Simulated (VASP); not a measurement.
Here is a VASP 6.6.1 calculation.

Contents of INCAR:

```
ALGO = Fast ; EDIFF = 1E-6
ENCUT = 520 ; GGA = PE
ISIF = 2 ; ISMEAR = -1
LASPH = T ; LCHARG = F
LREAL = F ; LWAVE = F
NBANDS = 50 ; NELM = 100
PREC = Accurate ; SIGMA = 0.1
```

The input KPOINTS:

```
Automatic mesh
0
Gamma
  6 4 3
  0.5 0 0.5
```

Contents of POSCAR:

```
ZrB2IrRu3Pt
1.0
    2.9765680000     -0.0181450000      0.0183840000
   -0.0294120000      4.8057680000      0.0715690000
    0.0460910000      0.1106930000      7.5391550000
Zr Ru B Pt Ir
1 3 2 1 1
Direct
    0.6381860000      0.5421680000      0.5181680000
    0.0928610000      0.0292550000      0.5271160000
    0.0826930000      0.3043670000      0.2097680000
    0.1031540000      0.8222590000      0.2066530000
    0.6023900000      0.0403980000      0.3059280000
    0.6079890000      0.5537370000      0.0920230000
    0.1122070000      0.7277580000      0.8081860000
    0.6017880000      0.2535270000      0.7928920000
```

Potentials or basis: VASP PAW PBE potentials, release 64 (Zr_sv, Ru_pv, B, Pt, Ir).

The run is started by

```console
$ cat potpaw_PBE.64/Zr_sv/POTCAR potpaw_PBE.64/Ru_pv/POTCAR potpaw_PBE.64/B/POTCAR potpaw_PBE.64/Pt/POTCAR potpaw_PBE.64/Ir/POTCAR > POTCAR
$ mpirun -np 1 vasp_std > vasp.out
```

Predict the pressure.

19.4 GPa.

What does it give for the largest force?

4.921 eV/Å.

Estimate the band gap on the k mesh.

none (metal or under the smearing width).

Stress tensor (GPa, compression positive):
```
11.55  1.46 -0.86
 1.46 38.73 -5.49
-0.86 -5.49  7.86
```

Caveat: so large a pressure means that the cell lies far from this level's equilibrium, or that cutoff or potentials fall short. Spin-orbit coupling is left out, which matters for the levels of Ir, Pt.

Run time: the PBE single point behind this (8 atoms in its input) took 4.8 min (wall time) on one MPI rank of Intel Xeon Platinum 8488C (Sapphire Rapids). The host was shared, so the time is rough.
